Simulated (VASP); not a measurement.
OSZICAR of a VASP run on TlBr (space group Pm-3m):

### OSZICAR
```
...
DAV:  96     0.123346253261E+04   -0.18293E+02   -0.79213E+01  1172   0.593E+01    0.557E+01
DAV:  97     0.124092996127E+04    0.74674E+01   -0.68096E+00  1220   0.220E+01    0.903E+01
DAV:  98     0.124529735822E+04    0.43674E+01   -0.26565E+01  1196   0.429E+01    0.259E+01
DAV:  99     0.124528216488E+04   -0.15193E-01   -0.78729E+00  1140   0.251E+01    0.304E+01
DAV: 100     0.124513200906E+04   -0.15016E+00   -0.19930E+01  1136   0.409E+01    0.711E+01
DAV: 101     0.124567591234E+04    0.54390E+00   -0.16678E+00  1140   0.111E+01    0.496E+01
DAV: 102     0.124569380428E+04    0.17892E-01   -0.51403E-01  1120   0.565E+00    0.646E+01
DAV: 103     0.124585315030E+04    0.15935E+00   -0.17144E+00  1124   0.117E+01    0.373E+01
DAV: 104     0.124569604249E+04   -0.15711E+00   -0.67075E-01  1164   0.723E+00    0.209E+01
DAV: 105     0.108430647127E+04   -0.16139E+03   -0.15464E+03  1484   0.453E+02    0.395E+01
DAV: 106     0.124230459875E+04    0.15800E+03   -0.70179E+02  1380   0.210E+02    0.113E+02
DAV: 107     0.120121503072E+04   -0.41090E+02   -0.21073E+02  1208   0.152E+02    0.941E+01
DAV: 108     0.124542924915E+04    0.44214E+02   -0.21116E+02  1224   0.135E+02    0.122E+02
DAV: 109     0.124496800116E+04   -0.46125E+00   -0.61078E+00  1148   0.172E+01    0.113E+02
DAV: 110     0.123400708624E+04   -0.10961E+02   -0.43578E+01  1176   0.627E+01    0.161E+02
DAV: 111     0.124702882558E+04    0.13022E+02   -0.10610E+02  1120   0.879E+01    0.418E+01
DAV: 112     0.124623382896E+04   -0.79500E+00   -0.38308E+00  1124   0.145E+01    0.243E+01
DAV: 113     0.124601712324E+04   -0.21671E+00   -0.27373E-01  1164   0.465E+00    0.269E+01
DAV: 114     0.124584587065E+04   -0.17125E+00   -0.15344E-01  1148   0.372E+00    0.186E+01
DAV: 115     0.122238030553E+04   -0.23466E+02   -0.24961E+02  1232   0.163E+02    0.158E+02
DAV: 116     0.124571550364E+04    0.23335E+02   -0.12051E+02  1124   0.913E+01    0.937E+01
DAV: 117     0.124604951637E+04    0.33401E+00   -0.14120E+01  1120   0.300E+01    0.228E+01
DAV: 118     0.124590244126E+04   -0.14708E+00   -0.39909E+00  1120   0.185E+01    0.718E+01
DAV: 119     0.124205232893E+04   -0.38501E+01   -0.26919E+01  1160   0.499E+01    0.148E+02
DAV: 120     0.123242448085E+04   -0.96278E+01   -0.26689E+01  1256   0.464E+01    0.149E+02
DAV: 121     0.124715016127E+04    0.14726E+02   -0.98824E+01  1344   0.980E+01    0.636E+01
DAV: 122     0.115163855583E+04   -0.95512E+02   -0.72011E+02  1192   0.284E+02    0.193E+01
DAV: 123     0.123254293445E+04    0.80904E+02   -0.29341E+02  1296   0.151E+02    0.950E+01
DAV: 124     0.123912946446E+04    0.65865E+01   -0.74363E+00  1128   0.250E+01    0.145E+02
DAV: 125     0.124685047580E+04    0.77210E+01   -0.72683E+01  1180   0.737E+01    0.514E+01
DAV: 126     0.124607490684E+04   -0.77557E+00   -0.21546E+00  1120   0.106E+01    0.574E+01
DAV: 127     0.124584224843E+04   -0.23266E+00   -0.92409E-01  1192   0.899E+00    0.786E+01
DAV: 128     0.124584342658E+04    0.11781E-02   -0.55963E-02  1156   0.209E+00    0.819E+01
DAV: 129     0.124573669617E+04   -0.10673E+00   -0.15402E-01  1156   0.368E+00    0.892E+01
DAV: 130     0.124576599005E+04    0.29294E-01   -0.19225E-03  1180   0.278E-01    0.885E+01
DAV: 131     0.124543272589E+04   -0.33326E+00   -0.88513E-01  1128   0.874E+00    0.106E+02
DAV: 132     0.124333355825E+04   -0.20992E+01   -0.57011E+00  1184   0.221E+01    0.132E+02
DAV: 133     0.124603657664E+04    0.27030E+01   -0.27851E+01  1124   0.465E+01    0.366E+01
DAV: 134     0.124574621243E+04   -0.29036E+00   -0.36967E-01  1140   0.460E+00    0.305E+01
DAV: 135     0.124569358541E+04   -0.52627E-01   -0.43511E-02  1136   0.225E+00    0.334E+01
DAV: 136     0.124568383029E+04   -0.97551E-02   -0.65146E-03  1312   0.749E-01    0.343E+01
DAV: 137     0.124453324195E+04   -0.11506E+01   -0.22025E+01  1120   0.416E+01    0.125E+02
DAV: 138     0.124607204643E+04    0.15388E+01   -0.45059E+00  1120   0.199E+01    0.876E+01
DAV: 139     0.124530281515E+04   -0.76923E+00   -0.27070E+00  1120   0.162E+01    0.122E+02
DAV: 140     0.124638726567E+04    0.10845E+01   -0.51248E+00  1120   0.204E+01    0.774E+01
DAV: 141     0.124637514128E+04   -0.12124E-01   -0.29528E-01  1140   0.467E+00    0.697E+01
DAV: 142     0.124603010994E+04   -0.34503E+00   -0.31278E+00  1120   0.153E+01    0.311E+01
DAV: 143     0.121498334686E+04   -0.31047E+02   -0.31365E+02  1256   0.186E+02    0.173E+02
DAV: 144     0.124618996340E+04    0.31207E+02   -0.18570E+02  1132   0.113E+02    0.966E+01
DAV: 145     0.124551543070E+04   -0.67453E+00   -0.85563E+00  1124   0.214E+01    0.548E+01
DAV: 146     0.123770479596E+04   -0.78106E+01   -0.59858E+01  1148   0.718E+01    0.155E+02
DAV: 147     0.124577431797E+04    0.80695E+01   -0.54257E+01  1120   0.614E+01    0.669E+01
DAV: 148     0.124515258426E+04   -0.62173E+00   -0.19016E+00  1120   0.115E+01    0.569E+01
DAV: 149     0.124506880853E+04   -0.83776E-01   -0.16814E-02  1276   0.981E-01    0.591E+01
DAV: 150     0.124507256359E+04    0.37551E-02   -0.71793E-02  1128   0.254E+00    0.622E+01
DAV: 151     0.124500650958E+04   -0.66054E-01   -0.16280E-01  1128   0.350E+00    0.561E+01
DAV: 152     0.124505308621E+04    0.46577E-01   -0.26772E+00  1120   0.160E+01    0.716E+01
DAV: 153     0.124462469371E+04   -0.42839E+00   -0.49842E+00  1120   0.218E+01    0.103E+02
DAV: 154     0.124246169458E+04   -0.21630E+01   -0.79245E+00  1232   0.265E+01    0.137E+02
DAV: 155     0.124244382854E+04   -0.17866E-01   -0.30545E-01  1120   0.468E+00    0.137E+02
DAV: 156     0.124562749122E+04    0.31837E+01   -0.26225E+01  1120   0.454E+01    0.594E+01
DAV: 157     0.124482069106E+04   -0.80680E+00   -0.41882E+00  1120   0.202E+01    0.102E+02
DAV: 158     0.124505880519E+04    0.23811E+00   -0.10099E+00  1128   0.883E+00    0.841E+01
DAV: 159     0.124490816838E+04   -0.15064E+00   -0.13879E-01  1124   0.360E+00    0.917E+01
DAV: 160     0.124494158804E+04    0.33420E-01   -0.14015E-02  1144   0.942E-01    0.921E+01
DAV: 161     0.124682133688E+04    0.18797E+01   -0.47989E+02  1128   0.107E+03    0.826E+01
DAV: 162     0.124508748511E+04   -0.17339E+01   -0.74423E+00  1128   0.283E+01    0.114E+02
DAV: 163     0.124656209661E+04    0.14746E+01   -0.76761E+00  1436   0.275E+01    0.512E+01
DAV: 164     0.124650214036E+04   -0.59956E-01   -0.12036E+00  1168   0.136E+01    0.695E+01
DAV: 165     0.124629284775E+04   -0.20929E+00   -0.12426E+00  1120   0.111E+01    0.626E+01
DAV: 166     0.124640970253E+04    0.11685E+00   -0.16068E-01  1120   0.453E+00    0.623E+01
DAV: 167     0.124666585238E+04    0.25615E+00   -0.44596E-01  1120   0.771E+00    0.599E+01
DAV: 168     0.124661461086E+04   -0.51242E-01   -0.55544E-01  1120   0.847E+00    0.646E+01
DAV: 169     0.124691108934E+04    0.29648E+00   -0.20724E+00  1120   0.192E+01    0.667E+01
DAV: 170     0.124681412773E+04   -0.96962E-01   -0.39101E-01  1176   0.771E+00    0.661E+01
DAV: 171     0.124664370541E+04   -0.17042E+00   -0.35429E-01  1120   0.575E+00    0.673E+01
DAV: 172     0.124661618954E+04   -0.27516E-01   -0.37424E+00  1216   0.237E+01    0.875E+01
DAV: 173     0.124677701561E+04    0.16083E+00   -0.54231E-01  1368   0.104E+01    0.832E+01
DAV: 174     0.124589995474E+04   -0.87706E+00   -0.22817E+00  1120   0.162E+01    0.999E+01
DAV: 175     0.124686254676E+04    0.96259E+00   -0.24630E+00  1184   0.212E+01    0.776E+01
DAV: 176     0.124634394873E+04   -0.51860E+00   -0.11782E+00  1120   0.130E+01    0.929E+01
DAV: 177     0.123787199963E+04   -0.84719E+01   -0.40542E+01  1128   0.584E+01    0.143E+02
DAV: 178     0.124788885016E+04    0.10017E+02   -0.58413E+01  1172   0.636E+01    0.493E+01
DAV: 179     0.124411444232E+04   -0.37744E+01   -0.18591E+01  1140   0.412E+01    0.123E+02
DAV: 180     0.124766029656E+04    0.35459E+01   -0.19866E+01  1208   0.545E+01    0.423E+01
DAV: 181     0.124627323978E+04   -0.13871E+01   -0.55072E+00  1120   0.240E+01    0.927E+01
DAV: 182     0.124756063589E+04    0.12874E+01   -0.70027E+00  1216   0.402E+01    0.546E+01
DAV: 183     0.124718803251E+04   -0.37260E+00   -0.20023E+00  1120   0.147E+01    0.591E+01
DAV: 184     0.124728219066E+04    0.94158E-01   -0.40149E-01  1128   0.814E+00    0.591E+01
DAV: 185     0.124734283616E+04    0.60645E-01   -0.12794E-01  1388   0.494E+00    0.576E+01
DAV: 186     0.124799820465E+04    0.65537E+00   -0.53484E+00  1152   0.373E+01    0.487E+01
DAV: 187     0.124795896678E+04   -0.39238E-01   -0.26749E+00  1184   0.213E+01    0.398E+01
DAV: 188     0.124788087376E+04   -0.78093E-01   -0.81316E-01  1292   0.106E+01    0.377E+01
DAV: 189     0.124789264468E+04    0.11771E-01   -0.28084E-01  1280   0.583E+00    0.328E+01
DAV: 190     0.124826870580E+04    0.37606E+00   -0.43102E+00  1120   0.297E+01    0.311E+01
DAV: 191     0.124796831079E+04   -0.30040E+00   -0.13220E+00  1240   0.129E+01    0.307E+01
DAV: 192     0.124804661001E+04    0.78299E-01   -0.62737E-01  1280   0.109E+01    0.314E+01
DAV: 193     0.124778640626E+04   -0.26020E+00   -0.72647E-01  1128   0.894E+00    0.315E+01
DAV: 194     0.124825456390E+04    0.46816E+00   -0.35057E+00  1120   0.263E+01    0.318E+01
DAV: 195     0.124814360433E+04   -0.11096E+00   -0.95463E-01  1124   0.137E+01    0.315E+01
DAV: 196     0.124805391691E+04   -0.89687E-01   -0.33720E-01  1128   0.667E+00    0.317E+01
DAV: 197     0.910733971402E+03   -0.33732E+03   -0.30990E+03  1332   0.703E+02    0.356E+01
DAV: 198     0.125642413440E+04    0.34569E+03   -0.10548E+03  1496   0.264E+02    0.387E+01
DAV: 199     0.124683841788E+04   -0.95857E+01   -0.80524E+01  1616   0.976E+01    0.125E+02
DAV: 200     0.125100418301E+04    0.41658E+01   -0.20715E+01  1208   0.526E+01
   1 F= 0.12510042E+04 E0= 0.12510042E+04  d E =-.212859E-13  mag=     0.0000    -0.0000    -0.0000
       N       E                     dE             ncg
       N       E                     dE             ncg
       N       E                     dE             ncg
       N       E                     dE             ncg
```

Problem. Which electronic solver shows in the log?

Solution. It is blocked Davidson (ALGO = Normal, or the opening steps of other solvers). The INCAR had ALGO = Normal.

Problem. How was spin treated?

Solution. With non-collinear spinors: mag has three components.

Problem. Can the final energy be trusted as converged?

Solution. The run did not converge; its last values are not results. It stopped with EDIFF = 1E-6, NELM = 200 (modified Becke-Johnson potential (mBJ) with spin-orbit coupling, plane waves, VASP's PBE PAW potentials (set 64)). mBJ is a potential without an energy functional, so even a converged run would give only levels, not a meaningful total energy. Here the levels aren't converged either.

The structure comes from a computed database's TlBr entry (Pm-3m); how it stands against other phases isn't given here. It was relaxed first. The cell's shape comes from a PBE relaxation.
